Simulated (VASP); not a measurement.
Level of theory: PBEsol GGA, VASP's PBE PAW potentials (set 64) (plane waves; VASP 6.6.1).

The input files of a VASP run:

File KPOINTS:
```
Automatic mesh
0
Gamma
6 6 4
0 0 0
```

**POSCAR**
```
Sc
1
    3.2912200000     0.0000000000     0.0000000000
   -1.6456100000     2.8502800000     0.0000000000
    0.0000000000     0.0000000000     5.3325700000
Sc
2
Direct
  0.3517750000   0.6703440000   0.2399420000
  0.6482250000   0.3296560000   0.7600580000
```

INCAR:
```
SYSTEM = Sc
PREC = Accurate; ENCUT = 300; LREAL = .False.
LASPH = .True.
EDIFF = 1E-6; NELM = 100; ALGO = Normal
LMAXMIX = 4
ISMEAR = 1; SIGMA = 0.1
GGA = PS
ISPIN = 2
ISIF = 2
LWAVE = .False.; LCHARG = .False.; LORBIT = 11
```

POTCAR, in this order: Sc_sv (PBE.64 set). Program: vasp_std. The INCAR's line for the spin-polarised start is left out here.

What VASP printed:

OSZICAR:
```
       N       E                     dE             d eps       ncg     rms          rms(c)
DAV:   1     0.259473103136E+03    0.25947E+03   -0.92402E+03  5192   0.972E+02
DAV:   2    -0.326502908588E+01   -0.26274E+03   -0.25983E+03  6296   0.566E+02
DAV:   3    -0.143364850080E+02   -0.11071E+02   -0.10709E+02  8048   0.115E+02
DAV:   4    -0.144530956056E+02   -0.11661E+00   -0.11655E+00  6792   0.117E+01
DAV:   5    -0.144548646779E+02   -0.17691E-02   -0.17688E-02  8168   0.140E+00    0.984E+00
DAV:   6    -0.132823668874E+02    0.11725E+01   -0.35704E+00  6168   0.209E+01    0.329E+00
DAV:   7    -0.131465483268E+02    0.13582E+00   -0.71753E-01  6584   0.898E+00    0.157E+00
DAV:   8    -0.131462758882E+02    0.27244E-03   -0.54099E-02  6608   0.199E+00    0.708E-01
DAV:   9    -0.131442420969E+02    0.20338E-02   -0.71871E-03  6480   0.682E-01    0.446E-01
DAV:  10    -0.131459998056E+02   -0.17577E-02   -0.72612E-03  6384   0.681E-01    0.179E-01
DAV:  11    -0.131484438518E+02   -0.24440E-02   -0.26151E-03  7520   0.333E-01    0.177E-01
DAV:  12    -0.131523125549E+02   -0.38687E-02   -0.54102E-03  6696   0.410E-01    0.177E-01
DAV:  13    -0.131540706892E+02   -0.17581E-02   -0.13437E-03  7344   0.194E-01    0.162E-01
DAV:  14    -0.131578994408E+02   -0.38288E-02   -0.11860E-02  6248   0.571E-01    0.730E-02
DAV:  15    -0.131587035862E+02   -0.80415E-03   -0.25228E-03  7688   0.271E-01    0.362E-02
DAV:  16    -0.131586259550E+02    0.77631E-04   -0.36212E-04  6456   0.118E-01    0.449E-02
DAV:  17    -0.131588149028E+02   -0.18895E-03   -0.49975E-04  6488   0.128E-01    0.237E-02
DAV:  18    -0.131588283376E+02   -0.13435E-04   -0.88517E-04  6560   0.159E-01    0.289E-02
DAV:  19    -0.131588637172E+02   -0.35380E-04   -0.10675E-04  5768   0.621E-02    0.121E-02
DAV:  20    -0.131588640143E+02   -0.29707E-06   -0.83390E-06  5696   0.213E-02
   1 F= -.13158864E+02 E0= -.13159243E+02  d E =0.113825E-02  mag=    -0.0042
```

**OUTCAR**
```
------------------------ aborting loop because EDIFF is reached ----------------------------------------
  FORCE on cell =-STRESS in cart. coord.  units (eV):
  Direction    XX          YY          ZZ          XY          YZ          ZX
  --------------------------------------------------------------------------------------
  Total       -0.7720347     -0.6927094     -1.4906441     -0.1336962     -0.0248243     -0.0910379
  in kB      -24.7267120    -22.1860838    -47.7423235     -4.2820201     -0.7950716     -2.9157615
  external PRESSURE =     -31.5517064 kB  Pullay stress =       0.0000000 kB
  volume of cell :       50.02
      direct lattice vectors                 reciprocal lattice vectors
     3.291220000  0.000000000  0.000000000     0.303838698  0.175421362  0.000000000
    -1.645610000  2.850280000  0.000000000     0.000000000  0.350842724  0.000000000
     0.000000000  0.000000000  5.332570000     0.000000000  0.000000000  0.187526840
 POSITION                                       TOTAL-FORCE (eV/Angst)
 -----------------------------------------------------------------------------------
      0.05464      1.91067      1.27951        -0.136906     -0.020016      0.352682
      1.59097      0.93961      4.05306         0.136906      0.020016     -0.352682
 -----------------------------------------------------------------------------------
    total drift:                               -0.000000     -0.000000     -0.000000
  FREE ENERGIE OF THE ION-ELECTRON SYSTEM (eV)
  ---------------------------------------------------
  free  energy   TOTEN  =       -13.1588640143 eV

  energy  without entropy=      -13.1600022641  energy(sigma->0) =      -13.15924343

 total charge

# of ion       s       p       d       tot
------------------------------------------
    1        2.275   6.101   0.993   9.370
    2        2.275   6.101   0.993   9.370
--------------------------------------------------
tot          4.551  12.203   1.987  18.740

 magnetization (x)

# of ion       s       p       d       tot
------------------------------------------
    1       -0.000  -0.000  -0.002  -0.002
    2       -0.000  -0.000  -0.002  -0.002
--------------------------------------------------
tot         -0.000  -0.001  -0.003  -0.004
```
(Selected blocks of OUTCAR.)

At this cut-off the stress carries a Pulay error, which pulls relaxed volumes low.  The run has a spin-polarised start.

The structure comes from a computed database's Sc entry; how it stands against other phases isn't given here. The cell was not relaxed at this level, atoms are displaced from their ideal sites. The k-mesh is coarse (spacing up to 0.37 per Å, 2π included), so the numbers may not be converged in it. The run is one of a series of settings (KPOINTS 6×6×4 Γ-centred mesh against the base run), some of them coarse on purpose.
